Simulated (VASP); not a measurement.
# Ca2CoN2 (P1) in VASP: single point with r2SCAN

Aim: the single point of Ca2CoN2 with r2SCAN.

Program: VASP 6.6.1. These are calculated values, not measurements. Logs are shortened: lines on timing, memory, paths and dates and some standing lists are left out, and cuts for length are marked.

## Step 1: The cell of the first run

The typed cell holds 5 atoms: a = 3.639 Å, b = 3.650 Å, c = 6.872 Å, α = 72.78°, β = 74.47°, γ = 87.65°.

## Step 2: Single point, r2SCAN

File POSCAR:

```
Ca2CoN2
1.0
    0.0747710000      3.6384770000      0.0161170000
    3.6490380000      0.0747710000     -0.0394060000
    1.9291670000      1.8291130000     -6.3368090000
Co Ca N
1 2 2
Direct
    0.9967810000      0.9990660000      0.0034570000
    0.3483580000      0.3486120000      0.3013580000
    0.6315870000      0.6395430000      0.7014940000
    0.1367700000      0.1221460000      0.7083680000
    0.8616970000      0.8458820000      0.2829580000
```

File INCAR.step1:

```
PREC = Accurate ; ENCUT = 660
ISMEAR = -1 ; SIGMA = 0.1
LREAL = F ; LASPH = T
NELM = 120 ; NBANDS = 28
GGA = PE ; ALGO = Normal
EDIFF = 1E-5 ; LWAVE = T
LCHARG = F ; GGA_COMPAT = F
```

File INCAR.step2:

```
PREC = Accurate ; ENCUT = 660
EDIFF = 1E-6 ; ISMEAR = -1
SIGMA = 0.1 ; LREAL = F
LASPH = T ; NELM = 120
ALGO = Normal ; ISIF = 2
LWAVE = F ; LCHARG = F
METAGGA = R2SCAN ; LMIXTAU = T
NBANDS = 28 ; ISTART = 1
GGA_COMPAT = F
```

File KPOINTS:

```
Automatic mesh
0
Gamma
  5 5 3
  0.5 0 0.5
```

Potentials or basis: VASP PAW PBE potentials, release 64 (Co, Ca_sv, N).

The run is started by

```console
$ cat potpaw_PBE.64/Co/POTCAR potpaw_PBE.64/Ca_sv/POTCAR potpaw_PBE.64/N/POTCAR > POTCAR
$ cp INCAR.step1 INCAR
$ mpirun -np 1 vasp_std > vasp.out
$ cp INCAR.step2 INCAR
$ mpirun -np 1 vasp_std > vasp.out
```

OUTCAR:

```text
PREC = Accurate
   ENCUT = 660
   EDIFF = 1E-6
   ISMEAR = -1
   LREAL = F
   LASPH = T
   NELM = 120
   ISIF = 2
   METAGGA = R2SCAN
   ISTART = 1

 ion  position               nearest neighbor table
   1  0.997  0.999  0.003-   5 1.77   4 1.87   2 3.12   3 3.14
   2  0.348  0.349  0.301-   1 3.12
   3  0.632  0.640  0.701-   4 2.47   1 3.14
   4  0.137  0.122  0.708-   1 1.87   3 2.47
   5  0.862  0.846  0.283-   1 1.77

  LATTYP: Found a triclinic cell.
 ALAT       =     3.6392808822
 B/A-ratio  =     1.4450245742
 C/A-ratio  =     2.6820314659
 COS(alpha) =     0.0034724318
 COS(beta)  =     0.5307485692
 COS(gamma) =     0.7204678010

  Lattice vectors:

 A1 = (   0.0747710000,   3.6384770000,   0.0161170000)
 A2 = (   3.7238090000,   3.7132480000,  -0.0232890000)
 A3 = (  -5.2941380000,   5.3180480000,  -6.2418800000)

Analysis of symmetry for initial positions (statically):
=====================================================================
 Subroutine PRICEL returns:
 Original cell was already a primitive cell.

 Routine SETGRP: Setting up the symmetry group for a
 triclinic supercell.

 Subroutine GETGRP returns: Found  1 space group operations
 (whereof  1 operations were pure point group operations)
 out of a pool of  2 trial point group operations.

The static configuration has the point symmetry C_1 .

Analysis of symmetry for dynamics (positions and initial velocities):
=====================================================================
 Subroutine PRICEL returns:
 Original cell was already a primitive cell.

 Routine SETGRP: Setting up the symmetry group for a
 triclinic supercell.

 Subroutine GETGRP returns: Found  1 space group operations
 (whereof  1 operations were pure point group operations)
 out of a pool of  2 trial point group operations.

The dynamic configuration has the point symmetry C_1 .

 Subroutine INISYM returns: Found  1 space group operations
 (whereof  1 operations are pure point group operations),
 and found     1 'primitive' translations

----------------------------------------------------------------------------------------

                                     Primitive cell

  volume of cell :      83.9320

  direct lattice vectors                    reciprocal lattice vectors
     0.074771000  3.638477000  0.016117000    -0.004786390  0.274593989  0.077804095
     3.649038000  0.074771000 -0.039406000     0.275053617 -0.006015604  0.082000443
     1.929167000  1.829113000 -6.336809000    -0.001722619  0.000735809 -0.158120174

  length of vectors
     3.639280882  3.650016693  6.871862046     0.285443945  0.287079697  0.158131269

  position of ions in fractional coordinates (direct lattice)
     0.996781000  0.999066000  0.003457000
     0.348358000  0.348612000  0.301358000
     0.631587000  0.639543000  0.701494000
     0.136770000  0.122146000  0.708368000
     0.861697000  0.845882000  0.282958000

  ion indices of the primitive-cell ions
   primitive index   ion index
                 1           1
                 2           2
                 3           3
                 4           4
                 5           5

----------------------------------------------------------------------------------------

 KPOINTS: Automatic mesh

Automatic generation of k-mesh.
 Grid dimensions read from file:
 generate k-points for:    5    5    3

 Generating k-lattice:

  Cartesian coordinates                     Fractional coordinates (reciprocal lattice)
    -0.000957278  0.054918798  0.015560819     0.200000000  0.000000000  0.000000000
     0.055010723 -0.001203121  0.016400089     0.000000000  0.200000000  0.000000000
    -0.000574206  0.000245270 -0.052706725     0.000000000  0.000000000  0.333333333

  Length of vectors
     0.057088789  0.057415939  0.052710423

  Shift w.r.t. Gamma in fractional coordinates (k-lattice)
     0.500000000  0.000000000  0.500000000

 Subroutine IBZKPT returns following result:
 ===========================================

 Found     38 irreducible k-points:

 Following reciprocal coordinates:
            Coordinates               Weight
  0.100000 -0.000000  0.166667      2.000000
  0.300000  0.000000  0.166667      2.000000
  0.500000 -0.000000  0.166667      2.000000
 -0.300000 -0.000000  0.166667      2.000000
 -0.100000 -0.000000  0.166667      2.000000
  0.100000  0.200000  0.166667      2.000000
[... 16 lines left out ...]
  0.500000 -0.200000  0.166667      2.000000
 -0.300000 -0.200000  0.166667      2.000000
 [... further k-points ...]
   k-points           NKPTS =     38   k-points in BZ     NKDIM =     38   number of bands    NBANDS=     28
   number of dos      NEDOS =    301   number of ions     NIONS =      5
   total plane-waves  NPLWV =  57600
   dimension x,y,z NGX =    30 NGY =   32 NGZ =   60
   dimension x,y,z NGXF=    60 NGYF=   64 NGZF=  120
   ions per type =               1   2   2
   NGX,Y,Z   is equivalent  to a cutoff of  13.70, 14.57, 14.52 a.u.
   NGXF,Y,Z  is equivalent  to a cutoff of  27.41, 29.15, 29.03 a.u.
 SYSTEM =  unknown system
   PREC   = accura    normal or accurate (medium, high low for compatibility)
   ISTART =      1    job   : 0-new  1-cont  2-samecut
   ICHARG =      0    charge: 1-file 2-atom 10-const
   ISPIN  =      1    spin polarized calculation?
   LNONCOLLINEAR =      F non collinear calculations
   LSORBIT =      F    spin-orbit coupling
   LASPH  =      T    aspherical Exc in radial PAW
   ENCUT  =  660.0 eV  48.51 Ry    6.96 a.u.   7.62  7.65 14.39*2*pi/ulx,y,z
   NELM   =    120;   NELMIN=  2; NELMDL=  0     # of ELM steps
   EDIFF  = 0.1E-05   stopping-criterion for ELM
   LREAL  =      F    real-space projection
   EDIFFG = 0.1E-04   stopping-criterion for IOM
   NSW    =      0    number of steps for IOM
   IBRION =     -1    ionic relax: 0-MD 1-quasi-New 2-CG
   NFREE  =      0    steps in history (QN), initial steepest desc. (CG)
   ISIF   =      2    stress and relaxation
   ISYM   =      2    0-nonsym 1-usesym 2-fastsym
   POTIM  = 0.5000    time-step for ionic-motion
   TEBEG  =    0.0;   TEEND  =   0.0 temperature during run
   PSTRESS=    0.0 pullay stress
   NELECT =      39.0000    total number of electrons
   NUPDOWN=      -1.0000    fix difference up-down
   EMIN   =  10.00;   EMAX   =-10.00  energy-range for DOS
   EFERMI =   0.00;   METHOD = LEGACY
   ISMEAR =    -1;   SIGMA  =   0.10  broadening in eV -4-tet -1-fermi 0-gaus
   EFERMI_NEDOS =   21; number of points for ismear=-14 and -15
   IALGO  =     38    algorithm
   IMIX   =      4    mixing-type and parameters
     AMIX     =   0.40;   BMIX     =  1.00
     AMIX_MAG =   1.60;   BMIX_MAG =  1.00
  volume/ion in A,a.u.               =      16.79       113.28
  Fermi-wavevector in a.u.,A,eV,Ry     =   1.268003  2.396179 21.875892  1.607833
  Thomas-Fermi vector in A             =   2.401121
   LORBIT       =      0    0 simple, 1 ext, 2 COOP (PROOUT), +10 PAW based schemes
   METAGGA = R2SCAN    functional components
   LHFCALC =     F    Hartree Fock is set to
   AEXX    =    0.0000 exact exchange contribution
   IVDW    =     0    specifies the selected vdW correction
   LEPSILON=     F    determine dielectric tensor
   LRPA    =     F    only Hartree local field effects (RPA)
 non-spin polarized calculation
  energy-cutoff  :      660.00
  volume of cell :       83.93
 maximum number of plane-waves:      3252
   NGX = 15   NGY = 15   NGZ = 29

 number of electron      39.0000004 magnetization

 Free energy of the ion-electron system (eV)
  ---------------------------------------------------
  ext. energy  EPLUGINS =         0.00000000
  ---------------------------------------------------
  free energy    TOTEN  =       -48.62338160 eV

  energy without entropy =      -48.46807253  energy(sigma->0) =      -48.54572707

 E-fermi :   3.6518     XC(G=0): -10.5214

 val. band max:        3.6444065015   @ k =   0.3000  -0.2000   0.1667
 cond. band min:       3.6598437737   @ k =   0.3000   0.4000   0.5000
 fundamental gap:      0.0154372722
 Fermi energy:         3.6518278222

 k-point     1 :       0.1000   -0.0000    0.1667
  band No.  band energies     occupation
      1     -38.0778      2.00000
      2     -37.9829      2.00000
      3     -18.3739      2.00000
      4     -18.2090      2.00000
      5     -18.1616      2.00000
      6     -18.1485      2.00000
[... 20 lines left out ...]
     27       8.8165      0.00000
     28       9.5527      0.00000

 k-point     2 :       0.3000    0.0000    0.1667
  band No.  band energies     occupation
      1     -38.0689      2.00000
      2     -37.9766      2.00000
      3     -18.3849      2.00000
      4     -18.3356      2.00000
      5     -18.1917      2.00000
      6     -18.1415      2.00000
[... 20 lines left out ...]
     27       9.2226      0.00000
     28       9.4453      0.00000

 k-point     3 :       0.5000   -0.0000    0.1667
  band No.  band energies     occupation
      1     -38.0631      2.00000
      2     -37.9729      2.00000
      3     -18.4452      2.00000
      4     -18.3826      2.00000
      5     -18.2015      2.00000
      6     -18.1661      2.00000
[... 20 lines left out ...]
     27       9.6600      0.00000
     28       9.7582      0.00000

 k-point     4 :      -0.3000   -0.0000    0.1667
  band No.  band energies     occupation
      1     -38.0685      2.00000
      2     -37.9770      2.00000
      3     -18.3793      2.00000
      4     -18.3370      2.00000
      5     -18.1797      2.00000
      6     -18.1499      2.00000
[... 578 lines left out ...]
     27       9.4612      0.00000
     28       9.5851      0.00000

 k-point    23 :       0.5000   -0.2000    0.1667
  band No.  band energies     occupation
      1     -38.0588      2.00000
      2     -37.9688      2.00000
      3     -18.4070      2.00000
      4     -18.3477      2.00000
      5     -18.2133      2.00000
      6     -18.1898      2.00000
[... 20 lines left out ...]
     27       9.9284      0.00000
     28      10.0669      0.00000

 k-point    24 :      -0.3000   -0.2000    0.1667
  band No.  band energies     occupation
      1     -38.0639      2.00000
      2     -37.9730      2.00000
      3     -18.3449      2.00000
      4     -18.3130      2.00000
      5     -18.2196      2.00000
      6     -18.1797      2.00000
[... 20 lines left out ...]
     27       9.2665      0.00000
     28       9.9232      0.00000

 [... further k-points ...]

------------------------ aborting loop because EDIFF is reached ----------------------------------------

  FORCE on cell =-STRESS in cart. coord.  units (eV):
  Direction    XX          YY          ZZ          XY          YZ          ZX
  --------------------------------------------------------------------------------------
  -------------------------------------------------------------------------------------
  Total       -2.7433810     -2.6077828    -10.8882115     -1.0275394     -0.2729123      0.5900223
  in kB      -52.3683485    -49.7799177   -207.8448677    -19.6146799     -5.2096176     11.2629242
  external PRESSURE =    -103.3310446 kB  Pullay stress =       0.0000000 kB

 VOLUME and BASIS-vectors are now :
 -----------------------------------------------------------------------------
  energy-cutoff  :      660.00
  volume of cell :       83.93
      direct lattice vectors                 reciprocal lattice vectors
     0.074771000  3.638477000  0.016117000    -0.004786390  0.274593989  0.077804095
     3.649038000  0.074771000 -0.039406000     0.275053617 -0.006015604  0.082000443
     1.929167000  1.829113000 -6.336809000    -0.001722619  0.000735809 -0.158120174

 POSITION                                       TOTAL-FORCE (eV/Angst)
 -----------------------------------------------------------------------------------
      3.72683      3.70779     -0.04521        -0.449133     -0.082657      0.957988
      1.87952      1.84478     -1.91777        -0.117841      0.000493     -0.000923
      3.73424      3.62895     -4.46026        -0.104549      0.215212      0.021641
      1.82250      1.80245     -4.49140         0.426584      0.007498     -2.171439
      3.69696      3.71607     -1.81250         0.244939     -0.140547      1.192733
 -----------------------------------------------------------------------------------
    total drift:                                0.000953     -0.001267      0.001467

  FREE ENERGIE OF THE ION-ELECTRON SYSTEM (eV)
  ---------------------------------------------------
  free  energy   TOTEN  =       -48.6233815982 eV

  energy  without entropy=      -48.4680725330  energy(sigma->0) =      -48.54572707
```

It took 10 min on 1 thread of Intel Xeon (Emerald Rapids), shared host; peak memory 0.33 GiB.

Results:

```
Free energy            : -48.6234 eV
Pressure               : -10.3 GPa
Largest force          : 2.213 eV/Å
Band gap on the k mesh : zero (an odd number of electrons rules out a gap without spin polarisation)
```

Forces in eV/Å, atoms in the order of the input:
```
Co  -0.449 -0.083  0.958
Ca  -0.118  0.000 -0.001
Ca  -0.105  0.215  0.022
N    0.427  0.007 -2.171
N    0.245 -0.141  1.193
```

Levels at points of the mesh, in eV from the Fermi level:
```csv
k point,band 15,band 16,band 17,band 18,band 19,band 20,band 21,band 22,band 23,band 24
"(0.50, 0.00, 0.50)",-2.27,-2.14,-1.83,-0.79,-0.36,-0.13,0.27,1.58,5.06,5.24
```

Caveat: the k points lie up to 0.36 Å⁻¹ apart, too coarse for converged energies and pressures of a metal; the PAW data sets were made with another functional, which shifts forces and pressure a little; the run has no spin polarisation.
